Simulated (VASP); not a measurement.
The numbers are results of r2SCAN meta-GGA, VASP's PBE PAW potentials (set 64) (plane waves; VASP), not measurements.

A VASP calculation is set up with these files.

**KPOINTS_OPT**
```
k-points along high-symmetry lines
6
Line-mode
Reciprocal
  0.000000   0.000000   0.000000 ! GAMMA
  0.500000   0.000000   0.000000 ! M

  0.500000   0.000000   0.000000 ! M
  0.333333   0.333333   0.000000 ! K

  0.333333   0.333333   0.000000 ! K
  0.000000   0.000000   0.000000 ! GAMMA

  0.000000   0.000000   0.000000 ! GAMMA
  0.000000   0.000000   0.500000 ! A

  0.000000   0.000000   0.500000 ! A
  0.500000   0.000000   0.500000 ! L

  0.500000   0.000000   0.500000 ! L
  0.333333   0.333333   0.500000 ! H

  0.333333   0.333333   0.500000 ! H
  0.000000   0.000000   0.500000 ! A

  0.500000   0.000000   0.500000 ! L
  0.500000   0.000000   0.000000 ! M

  0.333333   0.333333   0.500000 ! H
  0.333333   0.333333   0.000000 ! K
```

### KPOINTS
```
K-points
0
Gamma
 7 7 4
```

File POSCAR:
```
MgSe
1.0
  4.2160185020   0.0000000000   0.0000000000
 -2.1080092510   3.6511788652   0.0000000000
  0.0000000000   0.0000000000   6.8032167333
Mg Se
2 2
Cartesian
  2.1080113590   1.2170584047   3.3886752509
 -0.0000021080   2.4341204605   6.7902836176
  2.1080113590   1.2170584047   5.9657477573
 -0.0000021080   2.4341204605   2.5641393907
```

**INCAR**
```
SYSTEM = MgSe
PREC = Accurate; ENCUT = 400; LREAL = .FALSE.
LASPH = .TRUE.
EDIFF = 1E-7; NELM = 100; ALGO = Normal
LMAXMIX = 4; LMIXTAU = .TRUE.
ISMEAR = -5
METAGGA = R2SCAN
ISIF = 2
LWAVE = .FALSE.; LCHARG = .FALSE.; LORBIT = 11
NEDOS = 601
```

POTCAR, in this order: Mg Se (PBE.64 set). Program: vasp_std.

Output

**OSZICAR**
```
       N       E                     dE             d eps       ncg     rms          rms(c)
DAV:   1     0.327199428106E+02    0.32720E+02   -0.52502E+03   576   0.884E+02
DAV:   2    -0.401759602373E+02   -0.72896E+02   -0.67815E+02   892   0.150E+02
DAV:   3    -0.456764777848E+02   -0.55005E+01   -0.54715E+01   736   0.467E+01
DAV:   4    -0.457475683155E+02   -0.71091E-01   -0.71069E-01   676   0.632E+00
DAV:   5    -0.457484197093E+02   -0.85139E-03   -0.85135E-03   740   0.716E-01    0.475E+00
DAV:   6    -0.439506782122E+02    0.17977E+01   -0.24604E+00   596   0.888E+00    0.330E+00
DAV:   7    -0.421939491965E+02    0.17567E+01   -0.26050E-01   608   0.418E+00    0.173E+00
DAV:   8    -0.430337990681E+02   -0.83985E+00   -0.11418E+00   640   0.716E+00    0.839E-01
DAV:   9    -0.427345524334E+02    0.29925E+00   -0.17302E-01   580   0.418E+00    0.382E-01
DAV:  10    -0.429988470254E+02   -0.26429E+00   -0.13390E-01   584   0.376E+00    0.972E-02
DAV:  11    -0.428130928369E+02    0.18575E+00   -0.23183E-02   592   0.176E+00    0.166E-01
DAV:  12    -0.428123708247E+02    0.72201E-03   -0.14829E-03   684   0.388E-01    0.173E-01
DAV:  13    -0.428089003968E+02    0.34704E-02   -0.23073E-03   596   0.617E-01    0.953E-02
DAV:  14    -0.428145378454E+02   -0.56374E-02   -0.42245E-03   584   0.760E-01    0.366E-02
DAV:  15    -0.428143889141E+02    0.14893E-03   -0.23877E-04   604   0.159E-01    0.119E-02
DAV:  16    -0.428144154921E+02   -0.26578E-04   -0.15605E-05   680   0.473E-02    0.106E-02
DAV:  17    -0.428145151850E+02   -0.99693E-04   -0.12702E-05   616   0.351E-02    0.993E-03
DAV:  18    -0.428146055696E+02   -0.90385E-04   -0.57123E-05   588   0.839E-02    0.457E-03
DAV:  19    -0.428146095427E+02   -0.39731E-05   -0.14062E-06   732   0.106E-02    0.220E-03
DAV:  20    -0.428146150025E+02   -0.54599E-05   -0.26997E-07   484   0.599E-03    0.254E-03
DAV:  21    -0.428146125343E+02    0.24682E-05   -0.12720E-06   608   0.945E-03    0.299E-04
DAV:  22    -0.428146144054E+02   -0.18711E-05   -0.80533E-08   404   0.287E-03    0.226E-04
DAV:  23    -0.428146166279E+02   -0.22225E-05   -0.43695E-08   412   0.239E-03    0.799E-05
DAV:  24    -0.428146167352E+02   -0.10731E-06   -0.72696E-09   316   0.107E-03    0.985E-05
DAV:  25    -0.428146179145E+02   -0.11793E-05   -0.14032E-09   324   0.356E-04    0.506E-05
DAV:  26    -0.428146177287E+02    0.18581E-06   -0.25634E-10   316   0.168E-04    0.572E-05
DAV:  27    -0.428146178878E+02   -0.15914E-06   -0.13602E-10   316   0.140E-04    0.403E-05
DAV:  28    -0.428146177567E+02    0.13112E-06   -0.30878E-11   304   0.500E-05    0.309E-05
DAV:  29    -0.428146178259E+02   -0.69243E-07   -0.13572E-11   312   0.429E-05
   1 F= -.42814618E+02 E0= -.42814618E+02  d E =0.000000E+00
       N       E                     dE             ncg
       N       E                     dE             ncg
       N       E                     dE             ncg
```

File OUTCAR:
```
------------------------ aborting loop because EDIFF is reached ----------------------------------------
  FORCE on cell =-STRESS in cart. coord.  units (eV):
  Direction    XX          YY          ZZ          XY          YZ          ZX
  --------------------------------------------------------------------------------------
  Total       -0.0030532     -0.0030532     -0.0004383      0.0000000     -0.0000000      0.0000000
  in kB       -0.0467108     -0.0467108     -0.0067050      0.0000000     -0.0000000      0.0000000
  external PRESSURE =      -0.0333755 kB  Pullay stress =       0.0000000 kB
  volume of cell :      104.72
      direct lattice vectors                 reciprocal lattice vectors
     4.216018502  0.000000000  0.000000000     0.237190610  0.136942072  0.000000000
    -2.108009251  3.651178865  0.000000000     0.000000000  0.273884145  0.000000000
     0.000000000  0.000000000  6.803216733     0.000000000  0.000000000  0.146989290
 POSITION                                       TOTAL-FORCE (eV/Angst)
 -----------------------------------------------------------------------------------
      2.10801      1.21706      3.38868         0.000000      0.000000      0.000738
     -0.00000      2.43412      6.79028        -0.000000      0.000000      0.000738
      2.10801      1.21706      5.96575        -0.000000     -0.000000     -0.000738
     -0.00000      2.43412      2.56414         0.000000      0.000000     -0.000738
 -----------------------------------------------------------------------------------
    total drift:                               -0.000746      0.000430     -0.012202
  FREE ENERGIE OF THE ION-ELECTRON SYSTEM (eV)
  ---------------------------------------------------
  free  energy   TOTEN  =       -42.8146178259 eV

  energy  without entropy=      -42.8146178259  energy(sigma->0) =      -42.81461783

 total charge

# of ion       s       p       d       tot
------------------------------------------
    1        0.154   0.133   0.031   0.318
    2        0.154   0.133   0.031   0.318
    3        1.421   2.570   0.008   3.999
    4        1.421   2.570   0.008   3.999
--------------------------------------------------
tot          3.150   5.407   0.077   8.634
```
(Selected blocks of OUTCAR.)

The structure comes from a computed database's MgSe entry (P6_3mc); how it stands against other phases isn't given here. It was relaxed first.
